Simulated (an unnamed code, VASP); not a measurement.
# MoP2S2: VASP beside the unnamed code, part 2 of 2

Wanted: the spread between two codes on one cell, functional and k mesh. The cell is generated by rule, not measured, and may not be a known phase. The two relaxations start from unlike cells of this crystal (the structure described is the unnamed code's start), so only their ends are compared.

VASP 6.6.1 and the unnamed code.

So far: Starting point; the unnamed code: relaxation of cell and atoms, PBEsol with D3(BJ).

## Step 3: VASP: relaxation of cell and atoms, PBEsol with D3(BJ)

Level of this step: PBEsol with D3(BJ), no spin polarisation; plane waves and PAW (Mo_sv, S, P); invented cell (VASP).

Its own start cell and the same functional, mesh and smearing now go to VASP, with its own data sets.

Lines of VASP's logs that name or quote its potential files are left out.

INCAR reads:

```
SYSTEM = MoP2S2
PREC = Accurate
ENCUT = 500
EDIFF = 1E-07
NELM = 120
ISMEAR = -1
SIGMA = 0.02
LREAL = .FALSE.
ALGO = Normal
GGA = PS
IVDW = 12
NBANDS = 24
LASPH = .TRUE.
LORBIT = 11
LWAVE = .FALSE.
LCHARG = .FALSE.
ISIF = 3
IBRION = 2
NSW = 80
EDIFFG = -0.005
GGA_COMPAT = .FALSE.
NELMIN = 4
KPAR = 2
```

POSCAR reads:

```
MoP2S2
1.0
    3.1779201402      0.0000000000      0.0000000000
   -1.5889600701      2.7521594611      0.0000000000
    0.0000000000      0.0000000000      9.4595732530
Mo S P
1 2 2
Direct
    0.3333333929      0.6666667857      0.2930614488
    0.6666666071      0.3333332143      0.4563840762
    0.6666666071      0.3333332143      0.1306962873
    0.0000000000      0.0000000000      0.8616971549
    0.3333333929      0.6666667857      0.7309218823
```

KPOINTS reads:

```
Automatic mesh
0
Gamma
9 9 2
0 0 0
```

Potentials, in the order of the species: Mo_sv, S and P (PBE family, release 64).

The run is started by

```
$ mpirun -np 2 vasp_std
```

Numbers of over 12 decimals in the logs are rounded to 6 here.

Log:

```text
[banner, memory and clock lines left out]
running    2 mpi-ranks, on    1 nodes
 distrk:  each k-point on    1 cores,    2 groups
 distr:  one band on    1 cores,    1 groups

 POSCAR found type information on POSCAR MoS P
 POSCAR found :  3 types and       5 ions
|                                                                             |
|               ----> ADVICE to this user running VASP <----                  |
|                                                                             |
|     You enforced a specific xc type in the INCAR file but a different       |
|     [... a line on the potential file left out ...]
|     I HOPE YOU KNOW WHAT YOU ARE DOING!                                     |
|                                                                             |

 LDA part: xc-table for (Slater+PW92), standard interpolation
 POSCAR, INCAR and KPOINTS ok, starting setup
 FFT: planning ... GRIDC
 FFT: planning ... GRID_SOFT
 FFT: planning ... GRID
 WAVECAR not read
 entering main loop
       N       E                     dE             d eps       ncg     rms          rms(c)
DAV:   1     0.209969890826E+03    0.20997E+03   -0.18994E+04  1296   0.135E+03
DAV:   2    -0.250183208573E+02   -0.23499E+03   -0.22846E+03  1400   0.300E+02
DAV:   3    -0.360317904887E+02   -0.11013E+02   -0.10830E+02  1536   0.595E+01
DAV:   4    -0.362128104141E+02   -0.18102E+00   -0.18082E+00  1304   0.810E+00
DAV:   5    -0.362170900922E+02   -0.42797E-02   -0.42773E-02  1576   0.110E+00    0.270E+01
DAV:   6    -0.351580708310E+02    0.10590E+01   -0.81193E+00  1280   0.182E+01    0.109E+01
DAV:   7    -0.349925163715E+02    0.16555E+00   -0.51192E+00  1272   0.142E+01    0.700E+00
DAV:   8    -0.346957538702E+02    0.29676E+00   -0.84814E-01  1280   0.627E+00    0.238E+00
DAV:   9    -0.347006544272E+02   -0.49006E-02   -0.10250E-01  1496   0.182E+00    0.112E+00
DAV:  10    -0.346949233112E+02    0.57311E-02   -0.30785E-02  1344   0.115E+00    0.174E-01
DAV:  11    -0.346948731396E+02    0.50172E-04   -0.19855E-03  1392   0.267E-01    0.764E-02
DAV:  12    -0.346948191068E+02    0.54033E-04   -0.20395E-04  1384   0.898E-02    0.227E-02
DAV:  13    -0.346948193819E+02   -0.27511E-06   -0.42652E-05  1496   0.361E-02    0.176E-02
DAV:  14    -0.346948207356E+02   -0.13537E-05   -0.52171E-06  1352   0.151E-02    0.743E-03
DAV:  15    -0.346948204655E+02    0.27009E-06   -0.67305E-07  1456   0.597E-03    0.312E-03
DAV:  16    -0.346948204310E+02    0.34549E-07   -0.12026E-07   808   0.232E-03
   1 F= -.36569948E+02 E0= -.36569292E+02  d E =-.365699E+02
 curvature:   0.00 expect dE= 0.000E+00 dE for cont linesearch  0.000E+00
 trial: gam= 0.00000 g(F)=  0.214E-05 g(S)=  0.340E-06 ort = 0.000E+00 (trialstep = 0.100E+01)
 search vector abs. value=  0.248E-05
 bond charge predicted
       N       E                     dE             d eps       ncg     rms          rms(c)
DAV:   1    -0.346946914838E+02    0.12898E-03   -0.14381E-04  1208   0.810E-02    0.189E-02
DAV:   2    -0.346946911856E+02    0.29822E-06   -0.16290E-05  1320   0.268E-02    0.808E-03
DAV:   3    -0.346946905073E+02    0.67825E-06   -0.54654E-06  1384   0.145E-02    0.578E-03
DAV:   4    -0.346946902696E+02    0.23769E-06   -0.68686E-07  1360   0.573E-03    0.191E-03
DAV:   5    -0.346946903317E+02   -0.62003E-07   -0.10325E-07   856   0.225E-03
   2 F= -.36569949E+02 E0= -.36569294E+02  d E =-.124833E-05
 trial-energy change:   -0.000001  1 .order   -0.000001   -0.000002    0.000000
 step:   0.9238(harm=  0.9238)  dis= 0.00024  next Energy=   -36.569949 (dE=-0.115E-05)
 reached required accuracy - stopping structural energy minimisation
```

Parts of OUTCAR (step 3):

```text
ion  position               nearest neighbor table
   1  0.333  0.667  0.293-   3 2.39   3 2.39   3 2.39   2 2.40   2 2.40   2 2.40
   2  0.667  0.333  0.456-   1 2.40   1 2.40   1 2.40
   3  0.667  0.333  0.131-   1 2.39   1 2.39   1 2.39
   4  0.000  0.000  0.862-   5 2.21   5 2.21   5 2.21
   5  0.333  0.667  0.731-   4 2.21   4 2.21   4 2.21

  LATTYP: Found a hexagonal cell.
 ALAT       =     3.1779201402
 C/A-ratio  =     2.9766554336

 Subroutine GETGRP returns: Found  6 space group operations
 (whereof  6 operations were pure point group operations)

The static configuration has the point symmetry C_3v.

 Found     24 irreducible k-points:

   k-points           NKPTS =     24   k-points in BZ     NKDIM =     24   number of bands    NBANDS=     24

   dimension x,y,z NGX =    24 NGY =   24 NGZ =   70
   dimension x,y,z NGXF=    48 NGYF=   48 NGZF=  140

   ENCUT  =  500.0 eV  36.75 Ry    6.06 a.u.   5.79  5.79 17.25*2*pi/ulx,y,z

   NELECT =      36.0000    total number of electrons

 k-points in reciprocal lattice and weights: Automatic mesh
   0.00000000  0.00000000  0.00000000       0.006
   0.11111111  0.00000000  0.00000000       0.037
   0.22222222  0.00000000  0.00000000       0.037
   0.33333333  0.00000000  0.00000000       0.037
   0.44444444  0.00000000  0.00000000       0.037
   0.11111111  0.11111111  0.00000000       0.037
   0.22222222  0.11111111  0.00000000       0.074
   0.33333333  0.11111111  0.00000000       0.074
   0.44444444  0.11111111  0.00000000       0.037
[...]
0.33333333  0.22222222  0.50000000       0.074
   0.33333333  0.33333333  0.50000000       0.012

 Edisp (eV)   -1.87513

 average (electrostatic) potential at core
       1 -73.7619       2 -83.8896       3 -83.8893       4 -80.6539       5 -80.6535

 E-fermi :   9.0735

 k-point     1 :       0.0000    0.0000    0.0000
  band No.  band energies     occupation
    ...
     13       5.8372      2.00000
     14       6.2250      2.00000
     15       6.4598      2.00000
     16       7.3788      2.00000
     17       7.3788      2.00000
     18       9.3358      0.00000
     19      10.1596      0.00000
     20      10.1597      0.00000
     21      10.3711      0.00000
     22      10.3711      0.00000
    ...

 k-point     2 :       0.1111    0.0000    0.0000
  band No.  band energies     occupation
    ...
     14       5.8102      2.00000
     15       6.3493      2.00000
     16       6.7934      2.00000
     17       6.8969      2.00000
     18       8.5993      2.00000
     19      10.0109      0.00000
     20      10.2357      0.00000
     21      10.4600      0.00000
     22      10.6107      0.00000
     23      10.9788      0.00000
    ...

 k-point     3 :       0.2222    0.0000    0.0000
  band No.  band energies     occupation
    ...
     14       5.3634      2.00000
     15       6.0716      2.00000
     16       6.4088      2.00000
     17       6.5369      2.00000
     18       7.5845      2.00000
     19       9.7910      0.00000
     20       9.8841      0.00000
     21      10.3414      0.00000
     22      10.7322      0.00000
     23      10.9934      0.00000
    ...

 Edisp (eV)   -1.87526

  Total       0.00741     0.00741     0.00979     0.00000     0.00000     0.00000
  in kB       0.14348     0.14348     0.18969     0.00000     0.00000     0.00000
  external pressure =        0.16 kB  Pullay stress =        0.00 kB

  energy-cutoff  :      500.00
  volume of cell :       82.73
      direct lattice vectors                 reciprocal lattice vectors
     3.177902910  0.000000000  0.000000000     0.314672924  0.181676505  0.000000000
    -1.588951455  2.752144539  0.000000000    -0.000000000  0.363353009  0.000000000
     0.000000000 -0.000000000  9.459036627     0.000000000  0.000000000  0.105719011

 POSITION                                       TOTAL-FORCE (eV/Angst)
 -----------------------------------------------------------------------------------
      0.00000      1.83476      2.77212         0.000000     -0.000000      0.001988
      1.58895      0.91738      4.31686        -0.000000      0.000000      0.002086
      1.58895      0.91738      1.23652        -0.000000      0.000000      0.000124
      1.58895      2.75214      8.15075        -0.000000      0.000000     -0.001057
      0.00000      1.83476      6.91368        -0.000000      0.000000     -0.003142
 -----------------------------------------------------------------------------------
    total drift:                               -0.000000     -0.000347      0.000114

  FREE ENERGIE OF THE ION-ELECTRON SYSTEM (eV)
  ---------------------------------------------------
  free  energy   TOTEN  =       -36.5699488910 eV

  energy  without entropy=      -36.5686387490  energy(sigma->0) =      -36.56929382

 reached required accuracy - stopping structural energy minimisation

 total charge
# of ion       s       p       d       tot
------------------------------------------
    1        2.294   6.220   4.000  12.514
    2        1.362   2.317   0.000   3.680
    3        1.362   2.321   0.000   3.683
    4        1.096   1.377   0.000   2.473
    5        1.094   1.376   0.000   2.470
--------------------------------------------------
tot          7.209  13.611   4.000  24.820

[... 3 further parts left out ...]
```

CONTCAR:

```
MoP2S2
   1.00000000000000
     3.1779029100114609    0.0000000000000000    0.0000000000000000
    -1.5889514550057304    2.7521445393208270    0.0000000000000000
     0.0000000000000000   -0.0000000000000000    9.4590366266181896
  Mo              S               P
     1     2     2
Direct
     0.3333333929000020    0.6666667857000022    0.2930661008804183
     0.6666666070999980    0.3333332142999978    0.4563742633585597
     0.6666666070999980    0.3333332142999978    0.1307239834479946
     1.0000000000000000    1.0000000000000000    0.8616887884404181
     0.3333333929000020    0.6666667857000022    0.7309077133726148
```

This run has no spin polarisation, so a moment on Mo, if there is one, isn't seen. The k-mesh is coarse for a metal. The run keeps the 6 symmetry operations of its start, so it cannot find a distortion of lower symmetry.

## Step 4: Differences

Known differences besides the potentials themselves: the cutoff is 420 eV in the unnamed code and 500 eV in VASP; the unnamed code makes its cores anew for this functional, VASP keeps those of its PBE data sets; the unnamed code adds a Pulay correction to the stress that steers its cell, VASP none. Total energies have different zeros and are not compared.

The two programs side by side:

```csv
quantity,unnamed code,VASP,difference
volume (Å³),82.31,82.73,-0.51 %
"edge a after relaxation, in the typed setting (Å)",3.181,3.178,+0.10 %
"edge c after relaxation, in the typed setting (Å)",9.391,9.459,-0.72 %
```

## Step 5: What came out

```yaml
difference_in_edge_c_after_relaxation_in_the_typed_setting_relaxation_of_cell_and_atoms_pbesol_with_d3_bj: -0.72 %
```

In words: The difference in edge c after relaxation, in the typed setting is -0.72 % (relaxation of cell and atoms, PBEsol with D3(BJ)), within the 1.2 % picked in this series as the mark of a large difference, as far as the stopping tolerances let one tell. Such differences can come from data sets, numerical settings and the points named under the comparisons, not from the functional's error against experiment.

[Lines on the potential files, build, host, timing and source positions are cut from VASP's logs without a mark.]

[Logs are printed without paths, hosts, clocks, repeated set-up lines and the standing remarks that a program may print on its own settings, such as how far it seeks lower states.]

[Hosts, paths, dates, database ids (printed as entryN), source tags and the programs' standing remarks are cut or masked in the printed files.]

[VASP runs that did not converge can be left out without a line of their own.]
